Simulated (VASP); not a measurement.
A cell of BaF2 (fluorite) near equilibrium:

```
BaF2
1.0
    0.00000     3.14422     3.14422
    3.14422     0.00000     3.14422
    3.14422     3.14422     0.00000
Ba F
1 2
Cartesian
  0.00000   0.00000   0.00000
  1.57211   1.57211   1.57211
  4.71633   4.71633   4.71633
```

Calculation: PBE GGA, VASP's PBE PAW potentials (set 64) (plane waves; VASP).

Unless said otherwise, spin-orbit coupling is left out, though it shifts the bands of the heavy elements here.

```tsv
run	ΔE (meV/atom)	σxx	σyy	σzz	largest shear component, with its sign (GPa)	largest force (eV/Å)	gap (eV)
as it is	0.0	-0.22	-0.22	-0.22	0.00	0.000	6.59
after one change	0.1	-0.40	-0.40	-0.65	0.00	0.000	6.56
```
Stress is in GPa, positive when the cell is compressed; gaps are those on the k-mesh, and 0.00 means metallic.

**Question.** Which change was made?
(A) uniaxial strain of +1.5 % along x
(B) uniaxial strain of +0.5 % along z
(C) shear strain γ_yz = +2.0 %
(D) isotropic strain of -1.0 %

**Answer.** B, uniaxial strain of +0.5 % along z

The compound is BaF2 in the fluorite structure.
